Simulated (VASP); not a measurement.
# A VASP study of LaSi3Ru (SCAN): structure first, properties next, part 2 of 5

What structure and properties does SCAN give LaSi3Ru, and how near are they to the measured ones? The start is a computed cell from the Materials Project.

VASP 6.6.1; SCAN; plane waves and PAW (La, Si, Ru_pv).

Still holding for the runs below: This run has no spin polarisation. Its electron count is odd, so without a moment it is a metal by construction. The k-mesh is coarse for a metal.

So far. Step 2 (Relaxing cell and atoms (SCAN)): It ends with a largest force of 0.004 eV/Å and a pressure of 0.00 GPa. The relaxed cell has a = 4.237, c = 9.964 Å (conventional setting).

## 3. Second relaxation

A relaxation keeps the plane waves of the cell it began with, so it is repeated from the new cell, on a basis made for it.

INCAR reads:

```
SYSTEM = LaSi3Ru
PREC = Accurate
ENCUT = 400
EDIFF = 1E-06
NELM = 100
ISMEAR = 0
SIGMA = 0.05
LREAL = .FALSE.
ALGO = Normal
METAGGA = SCAN
LASPH = .TRUE.
NBANDS = 24
LORBIT = 11
LWAVE = .FALSE.
LCHARG = .FALSE.
KPAR = 4
IBRION = 2
NSW = 60
ISIF = 3
EDIFFG = -0.01
```

POSCAR reads:

```
LaSi3Ru
1.0
    0.0000000000     -4.2366852183      0.0000000000
   -4.2366852183      0.0000000000      0.0000000000
    2.1183426092     -2.1183426092     -4.9820711480
La Si Ru
1 3 1
Direct
    0.9986205892      0.0013794108      0.0027588217
    0.4179643450      0.5820356550      0.1640713099
    0.2609916021      0.2390083979      0.4780167958
    0.7609916021      0.7390083979      0.4780167958
    0.6554328516      0.3445671484      0.6891342968
```

KPOINTS reads:

```
Automatic mesh
0
Gamma
6 6 6
0 0 0
```

Potentials, in the order of the species: La, Si and Ru_pv (PBE family, release 64).

The run is started by

```sh
mpirun -np 4 vasp_std
```

The log of the run:

```text
[banner, memory and clock lines left out]
running    4 mpi-ranks, on    1 nodes
 distrk:  each k-point on    1 cores,    4 groups
 distr:  one band on    1 cores,    1 groups

 POSCAR found type information on POSCAR LaSiRu
 POSCAR found :  3 types and       5 ions
 [... a notice as in an earlier step ...]

 LDA part: xc-table for (None), standard interpolation
 POSCAR, INCAR and KPOINTS ok, starting setup
 FFT: planning ... GRIDC
 FFT: planning ... GRID_SOFT
 FFT: planning ... GRID
 WAVECAR not read
 entering main loop
       N       E                     dE             d eps       ncg     rms          rms(c)
DAV:   1     0.173021551814E+03    0.17302E+03   -0.14847E+04  1760   0.165E+03
DAV:   2    -0.825092601879E+02   -0.25553E+03   -0.24711E+03  1648   0.336E+02
DAV:   3    -0.119613389775E+03   -0.37104E+02   -0.36107E+02  2360   0.119E+02
DAV:   4    -0.121811918377E+03   -0.21985E+01   -0.21863E+01  2360   0.326E+01
DAV:   5    -0.121905502739E+03   -0.93584E-01   -0.93306E-01  2160   0.541E+00    0.194E+01
DAV:   6    -0.112394293150E+03    0.95112E+01   -0.15707E+01  2080   0.289E+01    0.637E+00
DAV:   7    -0.111731452038E+03    0.66284E+00   -0.59985E+00  2176   0.179E+01    0.506E+00
DAV:   8    -0.111666971372E+03    0.64481E-01   -0.80613E-01  2560   0.635E+00    0.177E+00
DAV:   9    -0.111664624068E+03    0.23473E-02   -0.25089E-01  2672   0.343E+00    0.664E-01
DAV:  10    -0.111667250098E+03   -0.26260E-02   -0.26230E-02  2336   0.113E+00    0.225E-01
DAV:  11    -0.111667456385E+03   -0.20629E-03   -0.37023E-03  2352   0.448E-01    0.828E-02
DAV:  12    -0.111667487333E+03   -0.30948E-04   -0.58542E-04  2504   0.187E-01    0.358E-02
DAV:  13    -0.111667492366E+03   -0.50333E-05   -0.72510E-05  2400   0.643E-02    0.127E-02
DAV:  14    -0.111667497486E+03   -0.51206E-05   -0.20500E-05  2776   0.300E-02    0.412E-03
DAV:  15    -0.111667499134E+03   -0.16475E-05   -0.29532E-06  2272   0.113E-02    0.232E-03
DAV:  16    -0.111667501874E+03   -0.27406E-05   -0.81481E-07  1448   0.786E-03    0.635E-04
DAV:  17    -0.111667502279E+03   -0.40474E-06   -0.28206E-07  1424   0.910E-03
   1 F= -.11166750E+03 E0= -.11166665E+03  d E =-.111668E+03
 curvature:   0.00 expect dE= 0.000E+00 dE for cont linesearch  0.000E+00
 trial: gam= 0.00000 g(F)=  0.166E-05 g(S)=  0.183E-05 ort = 0.000E+00 (trialstep = 0.100E+01)
 search vector abs. value=  0.348E-05
 reached required accuracy - stopping structural energy minimisation
```

Wall time 54 s (4 MPI ranks of Intel Xeon 6975P-C (Granite Rapids), shared host); peak memory 0.87 GiB.

Parts of OUTCAR (step 3):

```text
  LATTYP: Found a body centered tetragonal cell.
 ALAT       =     4.2366852183
 C/A-ratio  =     2.3518722262

The static configuration has the point symmetry C_4v.

 Found     30 irreducible k-points:

   ENCUT  =  400.0 eV  29.40 Ry    5.42 a.u.   6.91  6.91  9.48*2*pi/ulx,y,z

   NELECT =      37.0000    total number of electrons

 E-fermi :   9.5524

 k-point     1 :       0.0000    0.0000    0.0000
  band No.  band energies     occupation
    ...
     14       6.6521      2.00000
     15       7.4802      2.00000
     16       7.7474      2.00000
     17       8.7663      2.00000
     18       8.7665      2.00000
     19      10.2226      0.00000
     20      10.2226      0.00000
     21      11.4733      0.00000
     22      12.3514      0.00000
     23      12.5169      0.00000
    ...

 k-point     2 :       0.1667    0.0000   -0.0000
  band No.  band energies     occupation
    ...
     14       7.3090      2.00000
     15       7.3241      2.00000
     16       7.6789      2.00000
     17       8.7605      2.00000
     18       8.8076      2.00000
     19       9.5881      0.31153
     20       9.7671      0.00000
     21      11.5579      0.00000
     22      12.4190      0.00000
     23      12.6394      0.00000
    ...

  Total       -0.0035607     -0.0035607      0.0128101      0.0000000      0.0000000     -0.0000000
  in kB       -0.0637952     -0.0637952      0.2295103      0.0000000      0.0000000     -0.0000000
  external PRESSURE =       0.0339733 kB  Pullay stress =       0.0000000 kB

 POSITION                                       TOTAL-FORCE (eV/Angst)
 -----------------------------------------------------------------------------------
      0.00000     -4.23669     -0.01374         0.000000     -0.000000     -0.000265
     -2.11834     -2.11834     -0.81741        -0.000000      0.000000      0.004881
      0.00000     -2.11834     -2.38151         0.000000     -0.000000     -0.002283
     -2.11834     -4.23669     -2.38151         0.000000     -0.000000     -0.002283
      0.00000     -4.23669     -3.43332         0.000000     -0.000000     -0.000051
 -----------------------------------------------------------------------------------
    total drift:                                0.000554     -0.000557     -0.000128

  FREE ENERGIE OF THE ION-ELECTRON SYSTEM (eV)
  ---------------------------------------------------
  free  energy   TOTEN  =      -111.6675022792 eV

  energy  without entropy=     -111.6657913301  energy(sigma->0) =     -111.66664680

 total charge
# of ion       s       p       d       f       tot
--------------------------------------------------
    1        2.012   5.662   0.753   0.143   8.569
    2        0.785   0.874   0.000   0.000   1.658
    3        0.775   0.842   0.000   0.000   1.616
    4        0.775   0.842   0.000   0.000   1.616
    5        0.390   6.319   6.262   0.000  12.971
--------------------------------------------------
tot          4.736  14.538   7.015   0.143  26.432

[... 5 parts as in an earlier step ...]

[... 7 further parts left out ...]
```

Little changed from the start: no atom moved by 0.005 Å and no cell edge by 0.1 %.

This step gave:

```yaml
free_energy_toten: -111.6675 eV
energy_at_zero_smearing: -111.6666 eV
pressure: 0.003397 GPa
scf_cycles_over_all_ionic_steps: 17
```

It ends with a largest force of 0.005 eV/Å and a pressure of 0.00 GPa. The volume moved by under 0.01 %: the run met its threshold at the first step.

## 4. Density, ELF and potential (SCAN)

A single point on the relaxed cell gives a clean self-consistent state, with density, ELF and potential written out.

INCAR: that of step 3 with these lines changed.

```diff
@@ -14,7 +14,5 @@
 LWAVE = .FALSE.
-LCHARG = .FALSE.
-KPAR = 4
-IBRION = 2
-NSW = 60
-ISIF = 3
-EDIFFG = -0.01
+LCHARG = .TRUE.
+ISIF = 2
+LELF = .TRUE.
+LVHAR = .TRUE.
```

POSCAR is that of step 3.

KPOINTS is that of step 3.

The run is started by

```sh
mpirun -np 4 vasp_std
```

The log of the run:

```text
[banner, memory and clock lines left out]
running    4 mpi-ranks, on    1 nodes
 distrk:  each k-point on    4 cores,    1 groups
 distr:  one band on    1 cores,    4 groups

 POSCAR found type information on POSCAR LaSiRu
 POSCAR found :  3 types and       5 ions
 [... a notice as in an earlier step ...]

 LDA part: xc-table for (None), standard interpolation
 POSCAR, INCAR and KPOINTS ok, starting setup
 FFT: planning ... GRIDC
 FFT: planning ... GRID_SOFT
 FFT: planning ... GRID
 WAVECAR not read
 entering main loop
       N       E                     dE             d eps       ncg     rms          rms(c)
DAV:   1     0.173021551811E+03    0.17302E+03   -0.14847E+04  1760   0.165E+03
DAV:   2    -0.825092601882E+02   -0.25553E+03   -0.24711E+03  1648   0.336E+02
DAV:   3    -0.119613389776E+03   -0.37104E+02   -0.36107E+02  2360   0.119E+02
[... 1 cycle as in an earlier step ...]
DAV:   5    -0.121905502740E+03   -0.93584E-01   -0.93306E-01  2160   0.541E+00    0.194E+01
[... 6 cycles as in an earlier step ...]
DAV:  12    -0.111667487332E+03   -0.30947E-04   -0.58542E-04  2504   0.187E-01    0.358E-02
DAV:  13    -0.111667492366E+03   -0.50338E-05   -0.72510E-05  2400   0.643E-02    0.127E-02
DAV:  14    -0.111667497486E+03   -0.51200E-05   -0.20500E-05  2776   0.300E-02    0.412E-03
DAV:  15    -0.111667499134E+03   -0.16479E-05   -0.29532E-06  2272   0.113E-02    0.232E-03
DAV:  16    -0.111667501876E+03   -0.27417E-05   -0.81481E-07  1448   0.786E-03    0.635E-04
DAV:  17    -0.111667502279E+03   -0.40312E-06   -0.28206E-07  1424   0.910E-03
   1 F= -.11166750E+03 E0= -.11166665E+03  d E =-.171095E-02
```

It took 42 s on 4 MPI ranks; peak memory 0.59 GiB; 2.7 min of CPU time.

OUTCAR, selected parts (step 4):

```text
The static configuration has the point symmetry C_4v.

 Found     30 irreducible k-points:

   NELECT =      37.0000    total number of electrons

 E-fermi :   9.5524

  Total       -0.0035607     -0.0035607      0.0128102      0.0000000      0.0000000     -0.0000000
  in kB       -0.0637950     -0.0637950      0.2295110      0.0000000      0.0000000     -0.0000000
  external PRESSURE =       0.0339736 kB  Pullay stress =       0.0000000 kB

  FREE ENERGIE OF THE ION-ELECTRON SYSTEM (eV)
  ---------------------------------------------------
  free  energy   TOTEN  =      -111.6675022788 eV

  energy  without entropy=     -111.6657913297  energy(sigma->0) =     -111.66664680

[... 17 parts as in an earlier step ...]
```

This step gave:

```
SCF cycles : 17
```

Valence electrons inside each PAW sphere by angular momentum. Sphere charges, by row:

```csv
atom,s (e),p (e),d (e),f (e),tot (e)
La1,2.012,5.662,0.753,0.143,8.569
Si2,0.785,0.874,0,0,1.658
Si3,0.775,0.842,0,0,1.616
Si4,0.775,0.842,0,0,1.616
Ru5,0.39,6.319,6.262,0,12.97
```

Valence density in the ac plane of the conventional cell at fractional y = 0.000, with atoms of La and Si and Ru within 0.2 Å of it. It is the smooth field of the valence electrons, not physical close to the nuclei.

Values in e/Å³, 24 rows by 14 columns, each cell a mean:
```
 0.9  1.5  1.5  0.7  0.2  0.1  0.1  0.1  0.1  0.1  0.4  1.1  1.6  1.2
 1.5  1.4  0.9  0.4  0.1  0.1  0.1  0.1  0.1  0.1  0.2  0.6  1.1  1.5
 0.5  0.4  0.2  0.2  0.1  0.1  0.2  0.2  0.1  0.1  0.1  0.2  0.3  0.5
 0.1  0.1  0.1  0.1  0.2  0.2  0.3  0.3  0.3  0.2  0.1  0.1  0.1  0.1
 0.1  0.1  0.1  0.2  0.3  0.3  0.4  0.4  0.4  0.3  0.2  0.1  0.1  0.1
 0.1  0.1  0.1  0.2  0.3  0.3  0.1  0.0  0.2  0.3  0.3  0.2  0.1  0.1
 0.2  0.2  0.2  0.3  0.3  0.3  0.1  0.0  0.2  0.3  0.3  0.2  0.2  0.2
 0.3  0.3  0.3  0.3  0.4  0.4  0.4  0.3  0.4  0.4  0.3  0.3  0.3  0.3
 0.3  0.4  0.4  0.4  0.3  0.3  0.3  0.3  0.3  0.3  0.3  0.4  0.4  0.3
-0.1  0.2  0.4  0.4  0.3  0.2  0.2  0.2  0.2  0.2  0.3  0.4  0.3  0.0
 0.1  0.3  0.4  0.3  0.2  0.1  0.1  0.1  0.1  0.2  0.3  0.4  0.3  0.2
 0.5  0.5  0.4  0.3  0.2  0.1  0.1  0.1  0.1  0.1  0.2  0.3  0.4  0.5
 0.6  0.5  0.4  0.2  0.1  0.1  0.1  0.1  0.1  0.1  0.2  0.3  0.4  0.5
 1.6  1.1  0.5  0.3  0.2  0.1  0.1  0.1  0.1  0.1  0.2  0.4  0.8  1.4
 5.9  4.3  1.8  0.5  0.3  0.2  0.2  0.2  0.2  0.2  0.3  0.9  2.8  5.3
 8.0  6.3  2.9  0.8  0.4  0.3  0.3  0.3  0.3  0.3  0.5  1.5  4.5  7.4
 6.0  4.4  1.9  0.8  0.5  0.5  0.4  0.4  0.4  0.5  0.6  1.1  3.0  5.4
 1.8  1.2  0.7  0.5  0.5  0.4  0.1  0.0  0.3  0.5  0.5  0.6  0.9  1.5
 0.3  0.3  0.3  0.4  0.4  0.3  0.1  0.0  0.2  0.4  0.4  0.3  0.3  0.3
 0.2  0.2  0.2  0.2  0.3  0.4  0.3  0.3  0.4  0.3  0.3  0.2  0.2  0.2
 0.3  0.2  0.2  0.2  0.2  0.3  0.3  0.3  0.3  0.2  0.2  0.2  0.2  0.3
 1.0  0.8  0.5  0.2  0.2  0.2  0.2  0.2  0.2  0.2  0.2  0.3  0.6  0.9
 1.5  1.6  1.2  0.6  0.2  0.1  0.1  0.1  0.1  0.1  0.3  0.9  1.5  1.6
 0.2  1.2  1.6  0.9  0.3  0.1  0.1  0.1  0.1  0.2  0.5  1.2  1.6  0.7
```
Columns run along a (4.2 Å), rows up along c (10.0 Å), edges of the conventional cell, whose origin can differ from the input's. Atoms in or near the plane, at fractional coordinates: La at (0.00, 0.00), Si at (0.00, 0.58), Si at (0.50, 0.24), Si at (0.50, 0.74), Ru at (0.00, 0.34).

Electrostatic potential energy in the ac plane of the conventional cell at fractional y = 0.000, with atoms of La and Si and Ru within 0.2 Å of it. With pseudopotentials it is smooth inside the atoms' cores, unlike the true potential.

Values in eV, 24 rows by 14 columns, each cell a mean:
```
-96 -88 -53 -20  -6   0   2   2   1  -2 -10 -32 -71 -95
-58 -45 -24  -9  -2   1   3   3   2   0  -5 -15 -33 -53
-13 -10  -6  -2   0   2   2   2   2   1  -1  -4  -8 -12
 -2  -1   0   0   0  -2  -3  -4  -3  -1   0   0  -1  -2
  2   2   1  -1  -6 -17 -36 -41 -27 -11  -3   0   1   2
  2   2   1  -3 -15 -50 -85 -92 -72 -31  -7  -1   2   2
  0   1   0  -4 -16 -53 -89 -95 -75 -33  -8  -1   0   1
 -8  -6  -3  -3  -7 -21 -43 -50 -34 -13  -4  -2  -4  -7
-57 -39 -15  -4  -2  -3  -5  -6  -4  -2  -2  -7 -25 -50
-96 -77 -34  -7  -1   1   1   1   1   1  -3 -16 -54 -91
-89 -67 -28  -6   0   2   2   2   2   1  -2 -13 -46 -81
-35 -22  -8  -1   1   2   2   2   2   2   0  -4 -14 -30
 -7  -4  -1   1   3   3   3   3   3   3   2   0  -2  -6
-27 -20  -8   0   2   3   3   3   3   3   2  -3 -14 -25
-58 -50 -31  -9   1   2   2   2   2   2  -2 -19 -41 -55
-68 -60 -42 -16  -2  -2  -3  -4  -2  -1  -6 -28 -51 -65
-58 -50 -32 -12  -6 -17 -35 -41 -27 -10  -6 -20 -42 -55
-30 -23 -11  -5 -14 -49 -85 -92 -71 -30  -7  -6 -16 -27
 -1   0   0  -3 -15 -52 -89 -95 -75 -32  -7  -1   0  -1
  1   1   1  -1  -6 -21 -43 -50 -34 -13  -3   0   1   1
 -5  -4  -2  -1  -1  -3  -5  -6  -4  -2  -1  -1  -3  -4
-27 -20 -11  -5  -1   0   1   1   1   0  -3  -7 -15 -24
-84 -69 -38 -14  -4   0   2   2   1  -1  -8 -23 -52 -79
-98 -95 -61 -23  -7  -1   2   2   1  -3 -12 -38 -81 -98
```
Columns run along a (4.2 Å; values clipped at the 3rd and 97th percentile), rows up along c (10.0 Å), edges of the conventional cell, whose origin can differ from the input's. Atoms in or near the plane, at fractional coordinates: La at (0.00, 0.00), Si at (0.00, 0.58), Si at (0.50, 0.24), Si at (0.50, 0.74), Ru at (0.00, 0.34).

ELF in the ac plane of the conventional cell at fractional y = 0.000, with atoms of La and Si and Ru within 0.2 Å of it. It is the smooth field of the valence electrons, not physical close to the nuclei.

Ten even steps from '_' (0.02) to '@' (0.86), each cell a mean:
```
**%%@@##::__________==@@@@##
@@@@%%==..__......__::**@@@@
**++::....--++++==::....==**
______::==**##%%##**--..____
____::==**##****##**++--..__
..::--==++==::::--++++--::..
======++**==::..--++**++====
**######%%%%######%%%%####**
==**%%@@%%@@@@@@@@@@%%%%##++
..--##%%%%##########%%%%++::
--==####**==------++####**--
%%%%%%##++--..__..==**%%%%%%
++****++==::..__..--++++****
==----------::::::----------
--==--::--==++++++==::--==--
__::==--==##%%%%##**----==__
::======##%%####%%%%++====--
------**%%##--::++%%##==----
----==**##++::..--####++----
------++**##******##**==----
::::..::==##%%@@%%**--....::
%%##++::::==**##++--..--**%%
%%@@@@**::..::::....==%%@@@@
==##@@%%--________..**@@@@++
```
Columns run along a (4.2 Å), rows up along c (10.0 Å), edges of the conventional cell, whose origin can differ from the input's. Atoms in or near the plane, at fractional coordinates: La at (0.00, 0.00), Si at (0.00, 0.58), Si at (0.50, 0.24), Si at (0.50, 0.74), Ru at (0.00, 0.34).

In this run the pressure is 0.00 GPa, small enough to go on.

(Part 2 of 5 ends here.)

[Lines on the potential files, build, host, timing and source positions are cut from VASP's logs without a mark.]

[Logs are printed without paths, hosts, clocks, repeated set-up lines and the standing remarks that a program may print on its own settings, such as how far it seeks lower states.]

[Hosts, paths, dates, database ids (printed as entryN), source tags and the programs' standing remarks are cut or masked in the printed files.]

[A measured line is paired with the nearest computed mode of its activity, which favours agreement.]

[In band tables of VASP the shares of atoms and orbitals are scaled to a sum of 1 inside the atoms' spheres.]
